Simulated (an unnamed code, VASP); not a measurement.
# Cross-check of Bi2Se3 between VASP and the unnamed code, part 2 of 3

One calculation is typed for both programs; each brings its own data sets and cutoff. How far apart do they land? The cell is taken from a series of VASP runs on this material, whose earlier steps may have relaxed, scaled or displaced it; both programs get it as it stands.

VASP 6.6.1 and the unnamed code.

So far. Step 2 (VASP: band structure, LDA, spin-orbit coupling): The run ends at a pressure of -1.25 GPa, with forces up to 0.13 eV/Å.

### Step 3. The unnamed code: band structure, LDA, spin-orbit coupling

Level of this step: the unnamed code beside VASP: Kohn-Sham DFT, plane waves, LDA, spin-orbit coupling (unnamed code).

The unnamed code runs on its fully relativistic PAW (standard-fr) files.

The same cell, functional (in two slightly different forms), mesh and smearing now go to the unnamed code, which takes its cutoff from its data sets.

The input, input.yaml:

```yaml
crystal:
  lattice:
    - [2.0715, 1.195981, 9.545333]
    - [-2.0715, 1.195981, 9.545333]
    - [0.0, -2.391962, 9.545333]
  atoms:
    - { symbol: Bi, position: [0.399920524, 0.399920524, 0.399920524] }
    - { symbol: Bi, position: [0.600079476, 0.600079476, 0.600079476] }
    - { symbol: Se, position: [0.0, 0.0, 0.0] }
    - { symbol: Se, position: [0.2123132448, 0.2123132448, 0.2123132448] }
    - { symbol: Se, position: [0.7876867552, 0.7876867552, 0.7876867552] }
hamiltonian:
  xc: lda
  pseudopotentials: { kind: paw_fr }
magnetization:
  noncollinear: true
  spin_orbit: true
kpoints:
  mp_grid: { grid: [6, 6, 6] }
  band_path:
    path:
      - [0.0, 0.0, 0.0]
      - [0.13333, 0.0, 0.0]
      - [0.3, 0.0, 0.0]
      - [0.46667, 0.0, 0.0]
      - [0.5, 0.03543, -0.03543]
      - [0.5, 0.09447, -0.09447]
      - [0.5, 0.15351, -0.15351]
      - [0.77982, 0.5, 0.22018]
      - [0.6722, 0.5, 0.3278]
      - [0.56457, 0.5, 0.43543]
      - [0.46667, 0.46667, 0.46667]
      - [0.3, 0.3, 0.3]
      - [0.13333, 0.13333, 0.13333]
      - [0.0, 0.0, 0.0]
      - [0.11286, 0.0, -0.11286]
      - [0.20314, 0.0, -0.20314]
      - [0.316, 0.0, -0.316]
      - [0.62915, 0.37085, 0.0]
      - [0.57534, 0.42466, 0.0]
      - [0.52152, 0.47848, 0.0]
      - [0.52152, 0.52152, 0.02362]
      - [0.57534, 0.57534, 0.08266]
      - [0.62915, 0.62915, 0.14171]
      - [0.65067, 0.65067, 0.19866]
      - [0.59686, 0.59686, 0.30628]
      - [0.55381, 0.55381, 0.39238]
      - [0.54305, 0.54305, 0.4139]
      - [0.5, 0.0, 0.0]
      - [0.60762, 0.11286, 0.11286]
      - [0.71524, 0.22571, 0.22571]
      - [0.82287, 0.33857, 0.33857]
    npoints: 1
scf:
  occupations: { method: gaussian, width: 0.02 }
  n_extra_bands: 16
output:
  forces: true
  stress: true
  eigenvalues: true
```

Started as:

```bash
> dft run input.yaml --threads 2 --pin off --max-ram 4608MiB --backend cpu --events-out ev --progress --plain --runs-dir out
```

Numbers of over 12 decimals in the logs are rounded to 6 here.

What it wrote:

```text
basis.fft_grid_basis auto: the FFT boxes are laid along the combinations [[1, 0, -1], [0, 1, -1], [0, 0, 1]] of the cell's own vectors, 4.143, 4.143 and 9.840 Å long. The dense box has 30×30×72 points. Along the cell's own vectors, as sized, it would have 72×72×72, 5.76 times as many. Of the 12 symmetry operations that the crystal satisfies within crystal.symmetry.tolerance (time reversal apart; of a slab, those that [...]
scf.n_extra_bands = 16 over 78 filled bands (N_el = 78.0): the run solves 94 bands
Engine: dft, aarch64-unknown-linux-gnu
Pseudopotentials: kind: paw_fr
Pseudopotential: Bi, paw_fr, valence charge 15, recommended cutoff 420 eV (normal), Bi.paw#standard-fr
Pseudopotential: Se, paw_fr, valence charge 16, recommended cutoff 420 eV (normal), Se.paw#standard-fr
Functional definition: SPW92
  exchange = slater_x
  correlation = pw_c
non-collinear run that drives no moment, with spin-orbit: no starting moment large enough to seed its density (crystal.atoms[].spin), no starting occupations that ask for one, no magnetisation constraint and no magnetic field, so the semilocal B_xc is pinned to zero
Crystal: 5 atoms, lattice volume = 141.890 Å³
Basis set: ecut = 420 eV, 2743 PW (Γ), FFT grids on a1−a3, a2−a3, a3
Bands: 94, of which v1, the nominal top of the filled ones, is band 78 counted from 1 (77 counted from 0)
Symmetry: 12 space group operations + 12 with time reversal
Magnetic group: BNS 166.98 (UNI 1328), of the structure as read, at distance tolerance 5.2e-5 Å
k-points: 32 of 216
Projection manifold: j_resolved (fully-relativistic pseudo-atomic orbitals)
Non-local potential: Bi, projectors of the file, l = 0: 2, l = 1: 4, l = 2: 4, l = 3: 4
Non-local potential: Se, projectors of the file, l = 0: 2, l = 1: 4, l = 2: 6, l = 3: 2
PAW form: soft (Blöchl's): semilocal exchange-correlation on the pseudo side does not see the compensation charge
PAW frozen core: Bi, regenerated for the run's functional, and the local potential with it (the file was generated under x = pbe(κ = 0.804, μ = 0.219515), c = pbe(β = 0.066725))
PAW frozen core: Se, regenerated for the run's functional, and the local potential with it (the file was generated under x = pbe(κ = 0.804, μ = 0.219515), c = pbe(β = 0.066725))
PAW one-centre angular grid: Bi, 590 points (default); XC on 64 Gauss nodes
PAW one-centre angular grid: Se, 590 points (default); XC on 64 Gauss nodes
Initial density: superposition of atomic densities (chi_scale 0.1, normalization cell, long waves kept (reshape's long-wave potential 0.39 eV rms))
Initial wavefunctions: pseudopotential atomic-orbital guess
Functional: x = slater, c = lda
SCF iter   1: F=—  HF=-40404.067240 eV  |F-HF|=—  |Δ(HF+E_count)|=         —  Δρ=3.02e-2  dr2=7.29e0  dr2_m=0.00e0 (ungated)  ethr=3.10e-3  |M|=0.00e0 ∫|m|=0.00e0 μB  |m|>n=0.0e0 m-floor=0.0e0 τ_xc=0.0e0  β_m=0.30  ⟨swp⟩=7.5  Hψ=6918  notcnv=0  defer=90
preconditioner: auto → Resta (q_TF=auto, 2.469 Å⁻¹)  ε∞=4.1  [insulator: Δε(μ)=0.422 eV  Ē_g=9.314 eV  σ=0.020 eV  W_gap=1.00  n_scr=36 (ndim 8)  ℏωp=16.5 eV  f_vac=0.018  D(μ)=0.00/eV (n_scr^D=0)  ε∞_Penn≈4.1]
spin=Noncollinear: Resta preconditioning applied to the charge; magnetization (m_x, m_y, m_z) channels mix plain (no charge-response kernel on spin).
SCF iter   2: F=—  HF=-40403.262567 eV  |F-HF|=—  |Δ(HF+E_count)|=   8.05e-1  Δρ=1.59e-2  dr2=3.94e-1  dr2_m=0.00e0 (ungated)  ethr=3.10e-3  |M|=0.00e0 ∫|m|=0.00e0 μB  |m|>n=0.0e0 m-floor=0.0e0 τ_xc=0.0e0  β_m=0.33  ⟨swp⟩=2.6  Hψ=1892  notcnv=0  defer=318
SCF iter   3: F=—  HF=-40403.179946 eV  |F-HF|=—  |Δ(HF+E_count)|=   8.26e-2  Δρ=1.07e-2  dr2=1.38e-1  dr2_m=0.00e0 (ungated)  ethr=5.05e-4  |M|=0.00e0 ∫|m|=0.00e0 μB  |m|>n=0.0e0 m-floor=0.0e0 τ_xc=0.0e0  β_m=0.58  ⟨swp⟩=2.0  Hψ=1472  notcnv=0  defer=318
SCF iter   4: F=—  HF=-40403.134987 eV  |F-HF|=—  |Δ(HF+E_count)|=   4.50e-2  Δρ=1.97e-3  dr2=6.39e-3  dr2_m=0.00e0 (ungated)  ethr=1.77e-4  |M|=0.00e0 ∫|m|=0.00e0 μB  |m|>n=0.0e0 m-floor=0.0e0 τ_xc=0.0e0  β_m=0.59  ⟨swp⟩=2.3  Hψ=1999  notcnv=0  defer=318
SCF iter   5: F=—  HF=-40403.133795 eV  |F-HF|=—  |Δ(HF+E_count)|=   1.19e-3  Δρ=6.95e-4  dr2=6.10e-4  dr2_m=0.00e0 (ungated)  ethr=8.19e-6  |M|=0.00e0 ∫|m|=0.00e0 μB  |m|>n=0.0e0 m-floor=0.0e0 τ_xc=0.0e0  β_m=0.71  ⟨swp⟩=2.0  Hψ=2562  notcnv=0  defer=318
SCF iter   6: F=—  HF=-40403.133849 eV  |F-HF|=—  |Δ(HF+E_count)|=   5.33e-5  Δρ=1.78e-4  dr2=4.81e-5  dr2_m=0.00e0 (ungated)  ethr=7.82e-7  |M|=0.00e0 ∫|m|=0.00e0 μB  |m|>n=0.0e0 m-floor=0.0e0 τ_xc=0.0e0  β_m=0.86  ⟨swp⟩=2.8  Hψ=2147  notcnv=0  defer=318
SCF iter   7: F=—  HF=-40403.133945 eV  |F-HF|=—  |Δ(HF+E_count)|=   9.59e-5  Δρ=3.95e-5  dr2=2.73e-6  dr2_m=0.00e0 (ungated)  ethr=6.17e-8  |M|=0.00e0 ∫|m|=0.00e0 μB  |m|>n=0.0e0 m-floor=0.0e0 τ_xc=0.0e0  β_m=0.83  ⟨swp⟩=2.2  Hψ=2264  notcnv=0  defer=318
SCF iter   8: F=—  HF=-40403.133945 eV  |F-HF|=—  |Δ(HF+E_count)|=   4.80e-7  Δρ=1.49e-5  dr2=3.96e-7  dr2_m=0.00e0 (ungated)  ethr=3.50e-9  |M|=0.00e0 ∫|m|=0.00e0 μB  |m|>n=0.0e0 m-floor=0.0e0 τ_xc=0.0e0  β_m=0.77  ⟨swp⟩=2.0  Hψ=2593  notcnv=0  defer=318
SCF iter   9: F=-40403.133945 eV  HF=-40403.133945 eV  |F-HF|=2.21e-8  |Δ(HF+E_count)|=   8.51e-8  Δρ=5.18e-6  dr2=5.53e-8  dr2_m=0.00e0 (ungated)  ethr=1.28e-10  |M|=0.00e0 ∫|m|=0.00e0 μB  |m|>n=0.0e0 m-floor=0.0e0 τ_xc=0.0e0  ⟨swp⟩=12.3  Hψ=8132  notcnv=0
SCF 1 converged in 9 iterations: F = -40403.133945 eV  dr2 = 5.53e-8
  greatest PAW one-centre occupation: 0.999 electrons in one spin orbital (limit 2), on the Se atom at site 3 (counted from 0), in its partial waves of l = 2
NSCF: frozen V_eff on 31 k-points
SCF converged after 9 iterations
Magnetization: |M| = 0.0000 μB,  M = (+0.0000, +0.0000, +0.0000) μB
Absolute magnetization: 0.0000 μB (∫|m|)
  site 0: m = (+0.0000, +0.0000, +0.0000) μB, |m| = 0.0000 μB  (R = 1.18 Å)
  site 1: m = (+0.0000, +0.0000, +0.0000) μB, |m| = 0.0000 μB  (R = 1.18 Å)
  site 2: m = (+0.0000, +0.0000, +0.0000) μB, |m| = 0.0000 μB  (R = 1.26 Å)
  site 3: m = (+0.0000, +0.0000, +0.0000) μB, |m| = 0.0000 μB  (R = 1.18 Å)
  site 4: m = (+0.0000, +0.0000, +0.0000) μB, |m| = 0.0000 μB  (R = 1.18 Å)
Free energy (F): -40403.133945 eV
Harris-Foulkes:  -40403.133945 eV  (|F-HF|=2.21e-8)
Internal energy: -40403.133945 eV  (E = F + TS)
E sigma→0 (E₀):  -40403.133945 eV
Fermi energy:    8.544637 eV
--- Per-component energies (eV) ---
  E_band       = -1366.181498
  E_kinetic    = 963.789180
  E_local      = -10426.086995  (includes V_loc(G=0)·N_el)
  E_nonlocal   = -633.747596
  E_hartree    = 4628.492359
  E_xc         = -613.920687
  E_vxc        = -586.727051  (∫ρ·V_xc dr)
  E_paw        = -26268.356641  (= ΣΔE_a)
  E_vpaw       = 59.609867  (= ΣTr[D̂ρ^β])
  E_aug_tail   = -0.002746  (compensation charges beyond the density's cutoff)
  E_ewald      = -8060.024667
  E_core_change = 6.723849  (= ΣΔE_core)
  E_smearing   = -0.000000  (= −TS)
  E_closure    = 0.000000  (closes the sum)
  Σ components = -40403.133945   (vs F -40403.133945, Δ=0.00e0)
--- Forces (eV/Å), atoms counted from 1 ---
  atom   1  Bi     0.00000000     0.00000000    -0.06078413
  atom   2  Bi     0.00000000    -0.00000000     0.06078413
  atom   3  Se     0.00000000    -0.00000000     0.00000000
  atom   4  Se     0.00000000     0.00000000    -0.12569167
  atom   5  Se     0.00000000    -0.00000000     0.12569167
  max |Σ_I F_I| component: 2.78e-17 eV/Å
--- Stress (GPa, compression-positive) ---
       -1.311486       0.000000       0.000000
        0.000000      -1.311486      -0.000000
        0.000000      -0.000000      -1.325141
  P = ⅓ Tr σ = -1.3160 GPa (-13.160 kbar)
--- Band table (eV; the first three rows and the last of 32) ---
  k-point 0: bands = [... 74 lower, 7.6291, 7.6291, 8.2547, 8.2547, 8.6932, 8.6932, 9.8570, 9.8570, ... 12 higher]
  k-point 1: bands = [... 74 lower, 7.6473, 7.6473, 8.0395, 8.0395, 9.4774, 9.4774, 9.7908, 9.7908, ... 12 higher]
  k-point 2: bands = [... 74 lower, 7.4913, 7.4913, 8.1464, 8.1464, 9.3340, 9.3340, 10.6299, 10.6299, ... 12 higher]
  k-point 31: bands = [... 74 lower, 7.4486, 7.4486, 8.1726, 8.1726, 8.8803, 8.8803, 9.6335, 9.6335, ... 12 higher]
```

The job ended after 2.7 min (2 threads of Arm Neoverse N1, shared host; peak memory 1.1 GiB).

### Step 4. Comparison

Known differences besides the potentials themselves: spin-orbit coupling enters by fully relativistic files in the unnamed code and inside the spheres in VASP; the two LDA forms differ slightly; the data sets hold 78 valence electrons in the unnamed code (fully relativistic PAW (standard-fr) files) and 48 in VASP; the cutoff is 420 eV in the unnamed code and 400 eV in VASP; VASP's log shows a relativistic correction to its local exchange, the unnamed code's none. Total energies have different zeros and are not compared.

Compared:

```tsv
quantity	unnamed code	VASP	difference
pressure (GPa)	-1.32	-1.25	-0.06
gap over the path points (eV)	0.259	0.257	+0.001
```

Forces (eV/Å; atoms numbered as in POSCAR):

```tsv
atom	unnamed code x, y, z	VASP x, y, z
Bi1	0.000, 0.000, -0.061	0.000, 0.000, -0.063
Bi2	0.000, 0.000, 0.061	0.000, 0.000, 0.063
Se3	0.000, 0.000, 0.000	0.000, 0.000, 0.000
Se4	0.000, 0.000, -0.126	0.000, 0.000, -0.125
Se5	0.000, 0.000, 0.126	0.000, 0.000, 0.125
```

Levels at points of the path, from each program's valence-band top (eV; 8 filled, then empty):

```tsv
k (reciprocal lattice)	unnamed code	VASP
0.000 0.000 0.000	-1.32 -1.32 -1.08 -1.08 -0.81 -0.81 -0.18 -0.18 0.26 0.26 1.42 1.42 1.47 1.47	-1.35 -1.35 -1.09 -1.09 -0.82 -0.82 -0.10 -0.10 0.26 0.26 1.45 1.45 1.53 1.53
0.133 0.000 0.000	-1.16 -1.16 -0.92 -0.92 -0.70 -0.70 -0.49 -0.49 0.95 0.95 1.25 1.25 2.27 2.27	-1.17 -1.17 -0.94 -0.94 -0.70 -0.70 -0.49 -0.49 1.01 1.01 1.35 1.35 2.25 2.25
0.300 0.000 0.000	-1.86 -1.86 -1.11 -1.11 -0.91 -0.91 -0.28 -0.28 0.93 0.93 2.07 2.07 2.56 2.56	-1.88 -1.88 -1.11 -1.11 -0.92 -0.92 -0.28 -0.28 0.99 0.99 2.12 2.12 2.56 2.56
0.467 0.000 0.000	-2.49 -2.49 -1.85 -1.85 -0.96 -0.96 -0.27 -0.27 0.76 0.76 2.27 2.27 2.82 2.82	-2.51 -2.51 -1.86 -1.86 -0.97 -0.97 -0.28 -0.28 0.81 0.81 2.26 2.26 2.89 2.89
0.500 0.035 -0.035	-2.31 -2.31 -1.86 -1.86 -1.26 -1.26 -0.48 -0.48 1.14 1.14 2.37 2.37 2.92 2.92	-2.32 -2.32 -1.87 -1.87 -1.28 -1.28 -0.49 -0.49 1.19 1.19 2.36 2.36 3.00 3.00
0.500 0.094 -0.094	-2.12 -2.12 -1.88 -1.88 -1.35 -1.35 -1.00 -1.00 2.16 2.16 2.38 2.38 3.38 3.38	-2.13 -2.13 -1.89 -1.89 -1.36 -1.36 -1.01 -1.01 2.24 2.24 2.45 2.45 3.39 3.39
0.500 0.154 -0.154	-2.44 -2.44 -1.73 -1.73 -0.88 -0.88 -0.64 -0.64 1.71 1.71 2.46 2.46 3.20 3.20	-2.45 -2.45 -1.74 -1.74 -0.89 -0.89 -0.65 -0.65 1.78 1.78 2.52 2.52 3.20 3.20
0.780 0.500 0.220	-2.09 -2.09 -1.38 -1.38 -0.75 -0.75 -0.31 -0.31 1.32 1.32 2.16 2.16 2.85 2.85	-2.09 -2.09 -1.39 -1.39 -0.76 -0.76 -0.31 -0.31 1.39 1.39 2.19 2.19 2.85 2.85
0.672 0.500 0.328	-1.52 -1.52 -1.33 -1.33 -0.91 -0.91 -0.71 -0.71 1.73 1.73 1.83 1.83 2.96 2.96	-1.52 -1.52 -1.34 -1.34 -0.92 -0.92 -0.72 -0.72 1.81 1.81 1.90 1.90 2.94 2.94
0.565 0.500 0.435	-1.30 -1.30 -1.17 -1.17 -0.43 -0.43 -0.15 -0.15 0.62 0.62 1.14 1.14 2.06 2.06	-1.30 -1.30 -1.19 -1.19 -0.44 -0.44 -0.14 -0.14 0.69 0.69 1.21 1.21 2.05 2.05
```

The forces differ by 0.8 meV/Å r.m.s., which is 1.6 % of the r.m.s. force of 0.05 eV/Å (both taken over all components). Among the levels compared at these points, filled levels agree within 84 meV and empty ones within 116 meV. The unnamed code's pressure holds a Pulay correction of 0.03 GPa; VASP's holds none.

### Step 5. The unnamed code: single point, LDA, spin-orbit coupling

With cell and atoms fixed, the geometry can't cause a difference; cores, projectors, grids and the points listed under the comparison can.

The cell is taken from a series of VASP runs on this material, whose earlier steps may have relaxed, scaled or displaced it; both programs get it as it stands.

input.yaml, the sections that differ from step 3:

```yaml
kpoints:
  mp_grid: { grid: [6, 6, 6] }
scf:
  occupations: { method: gaussian, width: 0.02 }
  n_extra_bands: 10
output:
  forces: true
  stress: true
  eigenvalues: true
  write_density: true
  write_potential: true
  elf: true
  volumetric_format: npy
# crystal, hamiltonian, magnetization: as in step 3
```

What it wrote:

```text
[...]
Crystal: 5 atoms, lattice volume = 141.890 Å³
Basis set: ecut = 420 eV, 2743 PW (Γ), FFT grids on a1−a2, a2, −a2+a3
Bands: 88, of which v1, the nominal top of the filled ones, is band 78 counted from 1 (77 counted from 0)
Symmetry: 12 space group operations + 12 with time reversal
[...]
k-points: 32 of 216
[...]
k-point 0: bands = [... 74 lower, 7.6292, 7.6292, 8.2547, 8.2547, 8.6933, 8.6933, 9.8571, 9.8571, ... 6 higher]
  k-point 1: bands = [... 74 lower, 7.6473, 7.6473, 8.0396, 8.0396, 9.4774, 9.4774, 9.7909, 9.7909, ... 6 higher]
  k-point 2: bands = [... 74 lower, 7.4914, 7.4914, 8.1464, 8.1464, 9.3340, 9.3340, 10.6299, 10.6299, ... 6 higher]
  k-point 31: bands = [... 74 lower, 7.4487, 7.4487, 8.1727, 8.1727, 8.8803, 8.8803, 9.6336, 9.6336, ... 6 higher]
[key lines of the parts left out:]
SCF converged after 9 iterations
Magnetization: |M| = 0.0000 μB,  M = (+0.0000, +0.0000, +0.0000) μB
Free energy (F): -40403.133945 eV
Fermi energy:    8.544690 eV
P = ⅓ Tr σ = -1.3160 GPa (-13.160 kbar)
```

Wall time 1.7 min (2 threads); peak memory 1.1 GiB; 3.4 min of CPU time.

The run ends at a pressure of -1.32 GPa, with forces up to 0.13 eV/Å.

(Part 2 of 3 ends here.)

[Lines on the potential files, build, host, timing and source positions are cut from VASP's logs without a mark.]

[Logs are printed without paths, hosts, clocks, repeated set-up lines and the standing remarks that a program may print on its own settings, such as how far it seeks lower states.]

[Hosts, paths, dates, database ids (printed as entryN), source tags and the programs' standing remarks are cut or masked in the printed files.]
